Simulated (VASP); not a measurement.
All values below come from HSE06 screened hybrid, VASP's PBE PAW potentials (set 64) (plane waves; VASP).

VASP input:

**POSCAR**
```
Ga32As31O
1
   11.5222104216     0.0000000000     0.0000000000
    0.0000000000    11.5222104216     0.0000000000
    0.0000000000     0.0000000000    11.5222104216
Ga As O
32 31 1
Direct
  0.5015264930   0.0024454093   0.0023697761
  0.7504224513   0.2490563941   0.0010544089
  0.7505151752   0.0010648227   0.2490689695
  0.9998599251   0.0001826960   0.0002183314
  0.2522580207   0.2516023146   0.0023708424
  0.4990581698   0.5006720018   0.0008878390
  0.7484745160   0.7476664988   0.0021317656
  0.2521607141   0.0022198447   0.2515457215
  0.5159266310   0.2664229293   0.2666795223
  0.7331008567   0.4832659958   0.2658573326
  0.4990027841   0.0008456582   0.5006951814
  0.7327579720   0.2654883491   0.4832147273
  0.7484448165   0.0020395392   0.7478257389
  0.9975501597   0.4984310045   0.0021566368
  0.2501149343   0.7499462988   0.0002065394
  0.9988456700   0.2493329408   0.2493383514
  0.2507827319   0.5006732846   0.2490832468
  0.4992517488   0.7491358548   0.2492352712
  0.9975630554   0.0022295242   0.4984801898
  0.2507936932   0.2491487711   0.5006886819
  0.5153489411   0.4835840284   0.4835609475
  0.7505524412   0.7486579205   0.5005490131
  0.2501092222   0.0002135988   0.7499304707
  0.4991950691   0.2493942437   0.7490407072
  0.7505875360   0.5004100790   0.7484605944
  0.9974395676   0.7476197443   0.2516114821
  0.9984303675   0.5004170087   0.5006103553
  0.2519462561   0.7477390775   0.4983992950
  0.9973831520   0.2516309188   0.7474782572
  0.2519571162   0.4985137063   0.7478008481
  0.5016163971   0.7476832341   0.7476607908
  0.9997859350   0.7497843486   0.7498768618
  0.6243253242   0.1305973245   0.1305961048
  0.8695518690   0.3752853722   0.1302213755
  0.8695876082   0.1302232644   0.3752269029
  0.1255642843   0.1253617500   0.1253273551
  0.3803255851   0.3746896431   0.1303714478
  0.6251922772   0.6196837840   0.1301711241
  0.8746718910   0.8744841135   0.1252049937
  0.3802393574   0.1303094914   0.3746786969
  0.8691497247   0.6191675535   0.3742053715
  0.6250574240   0.1300509870   0.6198231691
  0.8689634512   0.3739730800   0.6189423821
  0.8747078507   0.1252763318   0.8744539959
  0.1243272977   0.6247828004   0.1252030353
  0.3752934362   0.8756697232   0.1252634709
  0.1249972745   0.3750466348   0.3749847071
  0.3800229660   0.6198639871   0.3750520276
  0.6250325220   0.8750881115   0.3749891228
  0.1243662271   0.1252450520   0.6247655739
  0.3800596710   0.3753503150   0.6197399621
  0.6242878133   0.6193662339   0.6193048764
  0.8746962070   0.8754103154   0.6246763058
  0.3752601152   0.1253775231   0.8755928029
  0.6250348099   0.3750583764   0.8750386345
  0.8746246534   0.6246249011   0.8752871315
  0.1248598770   0.8750331702   0.3750342355
  0.1252672039   0.6246479865   0.6246337314
  0.3751398660   0.8743848187   0.6247511605
  0.1248889249   0.3749658278   0.8749758958
  0.3752123358   0.6247997633   0.8743847467
  0.6250166830   0.8750285590   0.8750503273
  0.1249897199   0.8750452636   0.8749969804
  0.6240542293   0.3743919010   0.3749836542
```

INCAR:
```
ISMEAR  =  0
LCHARG  =  F
ISYM  =  0
SIGMA  =  0.05   # width (eV)
PRECFOCK  =  Fast
LHFCALC  =  T
MAGMOM  =  64*0.0156
EDIFF  =  1E-5   # SCF stop (eV)
LREAL  =  Auto
LWAVE  =  F
HFSCREEN  =  0.2   # 1/Angstrom
SYSTEM  =  Ga32As31O
ALGO  =  Normal   # blocked Davidson
LORBIT  =  10
PREC  =  Normal
NELECT  =  255.0
AEXX  =  0.25
NELMIN  =  4
ENCUT  =  400   # plane-wave cut-off (eV)
ISPIN  =  2
NELM  =  50   # most electronic steps
GGA  =  PE
ISIF  =  0
LMAXMIX  =  4
LASPH  =  T
NUPDOWN  =  1
```

File KPOINTS:
```
Automatic
0
G
 1 1 1
0 0 0
```

POTCAR, in this order: Ga As O (PBE.64 set). Program: vasp_gam. Read from the step before: WAVECAR.

The run wrote:

OUTCAR:
```
 ion  position               nearest neighbor table
   1  0.502  0.002  0.002-  46 2.50  54 2.50  62 2.52  33 2.52
   2  0.750  0.249  0.001-  33 2.49  44 2.49  34 2.49  55 2.51
   3  0.751  0.001  0.249-  33 2.49  35 2.49  39 2.49  49 2.51
   4  1.000  0.000  0.000-  63 2.50  39 2.50  36 2.50  44 2.50
   5  0.252  0.252  0.002-  36 2.50  54 2.50  60 2.52  37 2.52
   6  0.499  0.501  0.001-  37 2.49  61 2.49  38 2.49  55 2.51
   7  0.748  0.748  0.002-  56 2.50  39 2.50  62 2.51  38 2.52
   8  0.252  0.002  0.252-  36 2.50  46 2.50  57 2.51  40 2.52
   9  0.516  0.266  0.267-  64 2.16  40 2.54  37 2.54  33 2.54
  10  0.733  0.483  0.266-  64 2.18  38 2.54  34 2.54  41 2.54
  11  0.499  0.001  0.501-  59 2.49  40 2.49  42 2.49  49 2.51
  12  0.733  0.265  0.483-  64 2.17  42 2.54  35 2.54  43 2.54
  13  0.748  0.002  0.748-  53 2.50  44 2.50  62 2.51  42 2.52
  14  0.998  0.498  0.002-  56 2.50  45 2.50  60 2.51  34 2.52
  15  0.250  0.750  0.000-  63 2.50  45 2.50  46 2.50  61 2.50
  16  0.999  0.249  0.249-  35 2.49  34 2.49  36 2.49  47 2.51
  17  0.251  0.501  0.249-  45 2.49  37 2.49  48 2.49  47 2.51
  18  0.499  0.749  0.249-  46 2.49  48 2.49  38 2.49  49 2.51
  19  0.998  0.002  0.498-  53 2.50  50 2.50  57 2.51  35 2.52
  20  0.251  0.249  0.501-  50 2.49  40 2.49  51 2.49  47 2.51
  21  0.515  0.484  0.484-  64 2.17  51 2.54  48 2.54  52 2.54
  22  0.751  0.749  0.501-  52 2.49  41 2.49  53 2.49  49 2.51
  23  0.250  0.000  0.750-  63 2.50  50 2.50  54 2.50  59 2.50
  24  0.499  0.249  0.749-  54 2.49  51 2.49  42 2.49  55 2.51
  25  0.751  0.500  0.748-  43 2.49  52 2.49  56 2.50  55 2.51
  26  0.997  0.748  0.252-  39 2.50  45 2.50  57 2.52  41 2.52
  27  0.998  0.500  0.501-  43 2.49  41 2.49  58 2.50  47 2.51
  28  0.252  0.748  0.498-  58 2.50  59 2.50  57 2.51  48 2.52
  29  0.997  0.252  0.747-  44 2.50  50 2.50  60 2.52  43 2.52
  30  0.252  0.499  0.748-  58 2.50  61 2.50  60 2.51  51 2.52
  31  0.502  0.748  0.748-  61 2.50  59 2.50  62 2.52  52 2.52
  32  1.000  0.750  0.750-  63 2.50  56 2.50  58 2.50  53 2.50
  33  0.624  0.131  0.131-   2 2.49   3 2.49   1 2.52   9 2.54
  34  0.870  0.375  0.130-  16 2.49   2 2.49  14 2.52  10 2.54
  35  0.870  0.130  0.375-  16 2.49   3 2.49  19 2.52  12 2.54
  36  0.126  0.125  0.125-  16 2.49   5 2.50   8 2.50   4 2.50
  37  0.380  0.375  0.130-   6 2.49  17 2.49   5 2.52   9 2.54
  38  0.625  0.620  0.130-   6 2.49  18 2.49   7 2.52  10 2.54
  39  0.875  0.874  0.125-   3 2.49   4 2.50  26 2.50   7 2.50
  40  0.380  0.130  0.375-  11 2.49  20 2.49   8 2.52   9 2.54
  41  0.869  0.619  0.374-  27 2.49  22 2.49  26 2.52  10 2.54
  42  0.625  0.130  0.620-  11 2.49  24 2.49  13 2.52  12 2.54
  43  0.869  0.374  0.619-  27 2.49  25 2.49  29 2.52  12 2.54
  44  0.875  0.125  0.874-   2 2.49   4 2.50  29 2.50  13 2.50
  45  0.124  0.625  0.125-  17 2.49  15 2.50  26 2.50  14 2.50
  46  0.375  0.876  0.125-  18 2.49   1 2.50  15 2.50   8 2.50
  47  0.125  0.375  0.375-  17 2.51  20 2.51  16 2.51  27 2.51
  48  0.380  0.620  0.375-  18 2.49  17 2.49  28 2.52  21 2.54
  49  0.625  0.875  0.375-   3 2.51  18 2.51  11 2.51  22 2.51
  50  0.124  0.125  0.625-  20 2.49  23 2.50  29 2.50  19 2.50
  51  0.380  0.375  0.620-  24 2.49  20 2.49  30 2.52  21 2.54
  52  0.624  0.619  0.619-  22 2.49  25 2.49  31 2.52  21 2.54
  53  0.875  0.875  0.625-  22 2.49  32 2.50  19 2.50  13 2.50
  54  0.375  0.125  0.876-  24 2.49  23 2.50   1 2.50   5 2.50
  55  0.625  0.375  0.875-   2 2.51   6 2.51  25 2.51  24 2.51
  56  0.875  0.625  0.875-  25 2.50  32 2.50  14 2.50   7 2.50
  57  0.125  0.875  0.375-  28 2.51  19 2.51   8 2.51  26 2.52
  58  0.125  0.625  0.625-  27 2.50  32 2.50  30 2.50  28 2.50
  59  0.375  0.874  0.625-  11 2.49  23 2.50  31 2.50  28 2.50
  60  0.125  0.375  0.875-  30 2.51  14 2.51   5 2.52  29 2.52
  61  0.375  0.625  0.874-   6 2.49  31 2.50  15 2.50  30 2.50
  62  0.625  0.875  0.875-  13 2.51   7 2.51  31 2.52   1 2.52
  63  0.125  0.875  0.875-  23 2.50  15 2.50   4 2.50  32 2.50
  64  0.624  0.374  0.375-   9 2.16  12 2.17  21 2.17  10 2.18
 Subroutine IBZKPT returns following result:
 Found      1 irreducible k-points:

 Following reciprocal coordinates:
            Coordinates               Weight
  0.000000  0.000000  0.000000      1.000000
 Subroutine IBZKPT_HF returns following result:
   k-points           NKPTS =      1   k-points in BZ     NKDIM =      1   number of bands    NBANDS=    162
   number of dos      NEDOS =    301   number of ions     NIONS =     64
   total plane-waves  NPLWV = 175616
...
```

OSZICAR:
```
       N       E                     dE             d eps       ncg     rms          rms(c)
DAV:   1    -0.317119775617E+03   -0.31712E+03   -0.21342E+01   648   0.124E+01    0.131E+01
DAV:   2    -0.317424646743E+03   -0.30487E+00   -0.90211E-01   729   0.170E+00    0.880E+00
DAV:   3    -0.317351964248E+03    0.72682E-01   -0.13831E-01   729   0.734E-01    0.524E+00
DAV:   4    -0.317303067235E+03    0.48897E-01   -0.11336E-01   729   0.603E-01    0.299E+00
DAV:   5    -0.317300302111E+03    0.27651E-02   -0.51673E-02   720   0.368E-01    0.169E+00
DAV:   6    -0.317298566393E+03    0.17357E-02   -0.10464E-02   729   0.183E-01    0.964E-01
DAV:   7    -0.317296634099E+03    0.19323E-02   -0.29087E-03   720   0.904E-02    0.530E-01
DAV:   8    -0.317296396891E+03    0.23721E-03   -0.16163E-03   720   0.549E-02    0.283E-01
DAV:   9    -0.317297018315E+03   -0.62142E-03   -0.16265E-03   729   0.402E-02    0.156E-01
DAV:  10    -0.317298509965E+03   -0.14917E-02   -0.27833E-03   720   0.440E-02    0.107E-01
DAV:  11    -0.317301423373E+03   -0.29134E-02   -0.50781E-03   729   0.628E-02    0.115E-01
DAV:  12    -0.317306498598E+03   -0.50752E-02   -0.82348E-03   720   0.923E-02    0.152E-01
DAV:  13    -0.317313708520E+03   -0.72099E-02   -0.10455E-02   765   0.128E-01    0.199E-01
DAV:  14    -0.317321140599E+03   -0.74321E-02   -0.97137E-03   765   0.163E-01    0.234E-01
DAV:  15    -0.317326408684E+03   -0.52681E-02   -0.78867E-03   801   0.183E-01    0.242E-01
DAV:  16    -0.317329396002E+03   -0.29873E-02   -0.73997E-03   747   0.176E-01    0.223E-01
DAV:  17    -0.317331471718E+03   -0.20757E-02   -0.76474E-03   747   0.150E-01    0.192E-01
DAV:  18    -0.317333418351E+03   -0.19466E-02   -0.69486E-03   738   0.118E-01    0.161E-01
DAV:  19    -0.317335269192E+03   -0.18508E-02   -0.57528E-03   747   0.941E-02    0.131E-01
DAV:  20    -0.317336900870E+03   -0.16317E-02   -0.44431E-03   738   0.792E-02    0.108E-01
DAV:  21    -0.317338254971E+03   -0.13541E-02   -0.32847E-03   738   0.679E-02    0.893E-02
DAV:  22    -0.317339336925E+03   -0.10820E-02   -0.23786E-03   738   0.580E-02    0.747E-02
DAV:  23    -0.317340181840E+03   -0.84492E-03   -0.17421E-03   738   0.499E-02    0.634E-02
DAV:  24    -0.317340835360E+03   -0.65352E-03   -0.13027E-03   747   0.430E-02    0.545E-02
DAV:  25    -0.317341339027E+03   -0.50367E-03   -0.99486E-04   729   0.368E-02    0.474E-02
DAV:  26    -0.317341727464E+03   -0.38844E-03   -0.77587E-04   738   0.315E-02    0.415E-02
DAV:  27    -0.317342028315E+03   -0.30085E-03   -0.61977E-04   720   0.270E-02    0.368E-02
DAV:  28    -0.317342263439E+03   -0.23512E-03   -0.50415E-04   738   0.235E-02    0.329E-02
DAV:  29    -0.317342449570E+03   -0.18613E-03   -0.40575E-04   720   0.206E-02    0.300E-02
DAV:  30    -0.317342599164E+03   -0.14959E-03   -0.35832E-04   729   0.183E-02    0.276E-02
DAV:  31    -0.317342721526E+03   -0.12236E-03   -0.34858E-04   711   0.165E-02    0.258E-02
DAV:  32    -0.317342823532E+03   -0.10201E-03   -0.33683E-04   711   0.150E-02    0.244E-02
DAV:  33    -0.317342910272E+03   -0.86741E-04   -0.32533E-04   675   0.140E-02    0.234E-02
DAV:  34    -0.317342985466E+03   -0.75193E-04   -0.31366E-04   657   0.131E-02    0.225E-02
DAV:  35    -0.317343051842E+03   -0.66376E-04   -0.30299E-04   648   0.124E-02    0.219E-02
DAV:  36    -0.317343111405E+03   -0.59563E-04   -0.29271E-04   630   0.119E-02    0.213E-02
DAV:  37    -0.317343165615E+03   -0.54210E-04   -0.28334E-04   639   0.114E-02    0.209E-02
DAV:  38    -0.317343215493E+03   -0.49878E-04   -0.27338E-04   603   0.110E-02    0.205E-02
DAV:  39    -0.317343261837E+03   -0.46344E-04   -0.26505E-04   621   0.108E-02    0.201E-02
DAV:  40    -0.317343305188E+03   -0.43351E-04   -0.25492E-04   585   0.104E-02    0.197E-02
DAV:  41    -0.317343345904E+03   -0.40717E-04   -0.24627E-04   549   0.103E-02    0.194E-02
DAV:  42    -0.317343384391E+03   -0.38487E-04   -0.23804E-04   576   0.101E-02    0.190E-02
DAV:  43    -0.317343420874E+03   -0.36483E-04   -0.22850E-04   531   0.990E-03    0.187E-02
DAV:  44    -0.317343455541E+03   -0.34667E-04   -0.22022E-04   558   0.973E-03    0.183E-02
DAV:  45    -0.317343488448E+03   -0.32907E-04   -0.21007E-04   468   0.948E-03    0.179E-02
DAV:  46    -0.317343519817E+03   -0.31368E-04   -0.20318E-04   540   0.941E-03    0.176E-02
DAV:  47    -0.317343549687E+03   -0.29871E-04   -0.19292E-04   459   0.908E-03    0.172E-02
DAV:  48    -0.317343578090E+03   -0.28403E-04   -0.18618E-04   477   0.900E-03    0.169E-02
DAV:  49    -0.317343605152E+03   -0.27061E-04   -0.17670E-04   468   0.880E-03    0.165E-02
DAV:  50    -0.317343630925E+03   -0.25773E-04   -0.16999E-04   477   0.861E-03
   1 F= -.31734363E+03 E0= -.31734323E+03  d E =-.799623E-03  mag=     1.0000
```

File OUTCAR:
```
------------------------ aborting loop EDIFF was not reached (unconverged)  ----------------------------
  volume of cell :     1529.70
      direct lattice vectors                 reciprocal lattice vectors
    11.522210422  0.000000000  0.000000000     0.086788903  0.000000000  0.000000000
     0.000000000 11.522210422  0.000000000     0.000000000  0.086788903  0.000000000
     0.000000000  0.000000000 11.522210422     0.000000000  0.000000000  0.086788903
  FREE ENERGIE OF THE ION-ELECTRON SYSTEM (eV)
  ---------------------------------------------------
  free  energy   TOTEN  =      -317.3436309247 eV

  energy  without entropy=     -317.3428313013  energy(sigma->0) =     -317.34323111

  exchange ACFDT corr.  =         0.00000000  see jH, gK, PRB 81, 115126

 total charge

# of ion       s       p       d       tot
------------------------------------------
    1        1.092   1.135   0.126   2.353
    2        1.084   1.172   0.132   2.387
    3        1.084   1.173   0.132   2.388
    4        1.085   1.159   0.130   2.374
    5        1.092   1.135   0.126   2.353
    6        1.084   1.172   0.131   2.388
    7        1.093   1.133   0.126   2.352
    8        1.092   1.135   0.126   2.353
    9        1.073   0.980   0.135   2.188
   10        1.077   0.971   0.132   2.180
   11        1.084   1.173   0.131   2.388
   12        1.076   0.974   0.133   2.183
   13        1.093   1.133   0.126   2.352
   14        1.092   1.133   0.126   2.352
   15        1.084   1.160   0.130   2.374
   16        1.084   1.172   0.131   2.387
   17        1.084   1.172   0.132   2.388
   18        1.084   1.172   0.131   2.387
   19        1.093   1.133   0.126   2.352
   20        1.084   1.172   0.132   2.387
   21        1.075   0.975   0.132   2.183
   22        1.083   1.170   0.131   2.385
   23        1.084   1.160   0.130   2.374
   24        1.084   1.172   0.131   2.387
   25        1.084   1.170   0.131   2.385
   26        1.092   1.132   0.126   2.350
   27        1.084   1.170   0.131   2.385
   28        1.092   1.135   0.126   2.353
   29        1.092   1.131   0.126   2.350
   30        1.092   1.135   0.126   2.353
   31        1.092   1.134   0.126   2.352
   32        1.085   1.160   0.130   2.375
   33        1.220   1.586   0.025   2.831
   34        1.221   1.584   0.025   2.829
   35        1.221   1.583   0.025   2.829
   36        1.217   1.598   0.025   2.839
   37        1.221   1.584   0.025   2.830
   38        1.222   1.580   0.025   2.827
   39        1.217   1.597   0.025   2.839
   40        1.221   1.584   0.025   2.830
   41        1.221   1.583   0.025   2.829
   42        1.222   1.581   0.025   2.827
   43        1.221   1.584   0.025   2.829
   44        1.217   1.597   0.025   2.839
   45        1.217   1.597   0.025   2.839
   46        1.217   1.597   0.025   2.839
   47        1.215   1.589   0.024   2.828
   48        1.221   1.583   0.025   2.829
   49        1.214   1.591   0.024   2.829
   50        1.217   1.598   0.025   2.839
   51        1.221   1.584   0.025   2.830
   52        1.220   1.585   0.025   2.830
   53        1.217   1.597   0.025   2.839
   54        1.217   1.598   0.025   2.839
   55        1.215   1.590   0.024   2.829
   56        1.217   1.597   0.025   2.839
   57        1.229   1.573   0.024   2.826
   58        1.217   1.597   0.025   2.839
   59        1.217   1.597   0.025   2.839
   60        1.228   1.574   0.024   2.826
   61        1.217   1.597   0.025   2.839
   62        1.229   1.571   0.024   2.825
   63        1.214   1.601   0.025   2.840
   64        1.616   3.342   0.000   4.958
--------------------------------------------------
tot         74.165  88.805   4.905 167.875

 magnetization (x)

# of ion       s       p       d       tot
------------------------------------------
    1       -0.021  -0.002   0.004  -0.019
    2       -0.003   0.009   0.005   0.011
    3       -0.004   0.008   0.006   0.010
    4       -0.010   0.004   0.005   0.000
    5       -0.021  -0.001   0.004  -0.018
    6       -0.004   0.009   0.006   0.011
    7       -0.022   0.001   0.005  -0.015
    8       -0.021  -0.001   0.004  -0.018
    9       -0.035  -0.019   0.003  -0.051
   10       -0.038  -0.019   0.003  -0.054
   11       -0.004   0.008   0.006   0.010
   12       -0.038  -0.018   0.003  -0.053
   13       -0.022   0.002   0.005  -0.014
   14       -0.021   0.001   0.004  -0.016
   15       -0.010   0.003   0.005  -0.001
   16       -0.004   0.009   0.006   0.011
   17       -0.004   0.010   0.006   0.012
   18       -0.004   0.008   0.006   0.010
   19       -0.021   0.001   0.005  -0.015
   20       -0.004   0.010   0.006   0.012
   21       -0.035  -0.020   0.003  -0.052
...
```
(Selected blocks of OUTCAR.)

### stdout
```
...
DAV:  31    -0.317342721526E+03   -0.12236E-03   -0.34858E-04   711   0.165E-02    0.258E-02
DAV:  32    -0.317342823532E+03   -0.10201E-03   -0.33683E-04   711   0.150E-02    0.244E-02
DAV:  33    -0.317342910272E+03   -0.86741E-04   -0.32533E-04   675   0.140E-02    0.234E-02
DAV:  34    -0.317342985466E+03   -0.75193E-04   -0.31366E-04   657   0.131E-02    0.225E-02
DAV:  35    -0.317343051842E+03   -0.66376E-04   -0.30299E-04   648   0.124E-02    0.219E-02
DAV:  36    -0.317343111405E+03   -0.59563E-04   -0.29271E-04   630   0.119E-02    0.213E-02
DAV:  37    -0.317343165615E+03   -0.54210E-04   -0.28334E-04   639   0.114E-02    0.209E-02
DAV:  38    -0.317343215493E+03   -0.49878E-04   -0.27338E-04   603   0.110E-02    0.205E-02
DAV:  39    -0.317343261837E+03   -0.46344E-04   -0.26505E-04   621   0.108E-02    0.201E-02
DAV:  40    -0.317343305188E+03   -0.43351E-04   -0.25492E-04   585   0.104E-02    0.197E-02
DAV:  41    -0.317343345904E+03   -0.40717E-04   -0.24627E-04   549   0.103E-02    0.194E-02
DAV:  42    -0.317343384391E+03   -0.38487E-04   -0.23804E-04   576   0.101E-02    0.190E-02
DAV:  43    -0.317343420874E+03   -0.36483E-04   -0.22850E-04   531   0.990E-03    0.187E-02
DAV:  44    -0.317343455541E+03   -0.34667E-04   -0.22022E-04   558   0.973E-03    0.183E-02
DAV:  45    -0.317343488448E+03   -0.32907E-04   -0.21007E-04   468   0.948E-03    0.179E-02
DAV:  46    -0.317343519817E+03   -0.31368E-04   -0.20318E-04   540   0.941E-03    0.176E-02
DAV:  47    -0.317343549687E+03   -0.29871E-04   -0.19292E-04   459   0.908E-03    0.172E-02
DAV:  48    -0.317343578090E+03   -0.28403E-04   -0.18618E-04   477   0.900E-03    0.169E-02
DAV:  49    -0.317343605152E+03   -0.27061E-04   -0.17670E-04   468   0.880E-03    0.165E-02
DAV:  50    -0.317343630925E+03   -0.25773E-04   -0.16999E-04   477   0.861E-03

 -----------------------------------------------------------------------------
|                                                                             |
|           W    W    AA    RRRRR   N    N  II  N    N   GGGG   !!!           |
|           W    W   A  A   R    R  NN   N  II  NN   N  G    G  !!!           |
|           W    W  A    A  R    R  N N  N  II  N N  N  G       !!!           |
|           W WW W  AAAAAA  RRRRR   N  N N  II  N  N N  G  GGG   !            |
|           WW  WW  A    A  R   R   N   NN  II  N   NN  G    G                |
|           W    W  A    A  R    R  N    N  II  N    N   GGGG   !!!           |
|                                                                             |
|     The electronic self-consistency was not achieved in the given           |
|     number of steps (NELM). The forces and other quantities evaluated       |
|     might not be reliable so examine the results carefully. If you find     |
|     spurious results, we suggest increasing NELM, if you were close to      |
|     convergence or switching to a different ALGO or adjusting the           |
|     density mixing parameters otherwise.                                    |
|                                                                             |
 -----------------------------------------------------------------------------

   1 F= -.31734363E+03 E0= -.31734323E+03  d E =-.799623E-03  mag=     1.0000
```

The run did not converge; its last values are not results.

The cell is charged, with a uniform compensating background. The supercell is sampled at Γ alone, which is coarse: total energies, pressure and levels can be off, energies of defects by several tenths of an eV.

The cell is a supercell with a defect, built from GaAs (zinc blende): O_As, charge +2. The cell's shape comes from a PBE relaxation.
